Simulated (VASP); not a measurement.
OSZICAR of a VASP run on CdSe (zinc blende):

File OSZICAR:
```
       N       E                     dE             d eps       ncg     rms          rms(c)
DAV:   1     0.942804183073E+02    0.94280E+02   -0.79751E+03  2696   0.102E+03
DAV:   2    -0.203911517990E+01   -0.96320E+02   -0.92740E+02  3000   0.271E+02
DAV:   3    -0.563030773434E+01   -0.35912E+01   -0.35841E+01  3060   0.549E+01
DAV:   4    -0.564607210130E+01   -0.15764E-01   -0.15762E-01  2925   0.354E+00
DAV:   5    -0.564616558697E+01   -0.93486E-04   -0.93485E-04  3045   0.248E-01    0.795E+00
DAV:   6    -0.529691573429E+01    0.34925E+00   -0.64612E-01  3541   0.115E+01    0.595E+00
DAV:   7    -0.527209161704E+01    0.24824E-01   -0.19425E-01  2875   0.344E+00    0.235E+00
DAV:   8    -0.527258660668E+01   -0.49499E-03   -0.19999E-02  2720   0.218E+00    0.280E-01
DAV:   9    -0.527261983277E+01   -0.33226E-04   -0.24163E-03  3050   0.799E-01    0.734E-02
DAV:  10    -0.527268418589E+01   -0.64353E-04   -0.26593E-04  2728   0.251E-01    0.467E-02
DAV:  11    -0.527272012026E+01   -0.35934E-04   -0.62896E-05  2655   0.618E-02    0.123E-02
DAV:  12    -0.527272074971E+01   -0.62945E-06   -0.51729E-06  3295   0.355E-02
   1 F= -.52727207E+01 E0= -.52727207E+01  d E =-.483611E-12
```

Question: Which electronic solver shows in the log?

Answer: It is blocked Davidson (ALGO = Normal, or the opening steps of other solvers). The INCAR had ALGO = Normal.

Question: Can the final energy be trusted as converged?

Answer: Self-consistency was reached. It stopped with EDIFF = 1E-6, NELM = 100 (PBE GGA, plane waves, VASP's PBE PAW potentials (set 64)).

The compound is CdSe in the zinc blende structure, whereas wurtzite is the usual form. The cell was not relaxed at this level: it is strained slightly off cubic and compressed (pressure about 8.8 GPa), and atoms are displaced from their ideal sites.
